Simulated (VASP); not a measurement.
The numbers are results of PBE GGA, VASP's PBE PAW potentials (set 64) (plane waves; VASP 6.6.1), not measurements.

A VASP calculation is set up with these files.

KPOINTS:
```
kpoints
0
Gamma
  6 6 6
```

File POSCAR:
```
Sn
1
    0.0000000000     3.3093900000     3.3093900000
    3.3093900000     0.0000000000     3.3093900000
    3.3093900000     3.3093900000     0.0000000000
Sn
2
Direct
  0.0000000000   0.0000000000   0.0000000000
  0.2500000000   0.2500000000   0.2500000000
```

**INCAR**
```
ALGO  =  Normal
EDIFF  =  1E-5
ENCUT  =  400
GGA  =  PE
ISIF  =  2
ISMEAR  =  0
LASPH  =  .TRUE.
LCHARG  =  .FALSE.
LMAXMIX  =  4
LREAL  =  .FALSE.
LWAVE  =  .FALSE.
NELM  =  100
PREC  =  Accurate
SIGMA  =  0.05
SYSTEM  =  Sn
```

POTCAR, in this order: Sn_d (PBE.64 set). Program: vasp_std.

Unless said otherwise, spin-orbit coupling is left out, though it shifts the bands of the heavy elements here.

Q: Predict the energy per atom (σ→0), band gap (on the k-mesh).

A: 
| Item | Value |
|---|---|
| energy per atom (σ→0) | -3829 meV/atom |
| band gap (on the k-mesh) | none (metal, semimetal or under 0.01 eV) |

File OSZICAR:
```
...
DAV:   5    -0.770606401327E+01   -0.23519E-01   -0.23518E-01   788   0.507E+00    0.299E+00
DAV:   6    -0.767201581517E+01    0.34048E-01   -0.27700E-02   686   0.235E+00    0.176E+00
DAV:   7    -0.765564874749E+01    0.16367E-01   -0.46610E-02   620   0.247E+00    0.168E-01
DAV:   8    -0.765746878633E+01   -0.18200E-02   -0.53083E-03   616   0.935E-01    0.592E-02
DAV:   9    -0.765793045439E+01   -0.46167E-03   -0.68237E-04   672   0.164E-01    0.154E-02
DAV:  10    -0.765794341724E+01   -0.12963E-04   -0.34063E-05   520   0.575E-02    0.594E-03
DAV:  11    -0.765794856245E+01   -0.51452E-05   -0.99224E-06   444   0.245E-02
   1 F= -.76579486E+01 E0= -.76576874E+01  d E =-.522413E-03
```

The compound is Sn in the diamond structure, grey tin, stable below 13 °C. The cell was not relaxed at this level. The run is one of a series of settings (EDIFF = 1E-5 against the base run), some of them coarse on purpose.
